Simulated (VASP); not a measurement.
Given:

```
CELL_PARAMETERS angstrom
      0.00000     3.33000     3.33000
      3.33000     0.00000     3.33000
      3.33000     3.33000     0.00000
ATOMIC_POSITIONS crystal
  Sr 0.98949 0.01051 0.02553
  Te 0.50000 0.50000 0.50000
```

The numbers are results of PBE GGA, VASP's PBE PAW potentials (set 64) (plane waves; VASP), not measurements. Numerical set-up: 400 eV cut-off, 5×5×5 Γ-centred mesh, Gaussian smearing of 0.050 eV, potentials Sr_sv Te.

### Question
The ions are relaxed. What does this cell relax into?

### Answer

```
CELL_PARAMETERS angstrom
      0.00000     3.33000     3.33000
      3.33000     0.00000     3.33000
      3.33000     3.33000     0.00000
ATOMIC_POSITIONS crystal
  Sr 0.99495 0.00505 0.01288
  Te 0.49454 0.50546 0.51264
```
Space group Fm-3m (225), at a tolerance of 0.03 Å.

### Question
How much energy does the relaxation gain?

### Answer
The energy (σ→0) changes by -11.3 meV/atom, in 4 ionic steps.

The compound is SrTe in the rock salt structure. In the starting cell atoms are displaced from their ideal sites. This run relaxes the ions in a fixed cell. Symmetry was kept, so distortions that lower it aren't found.
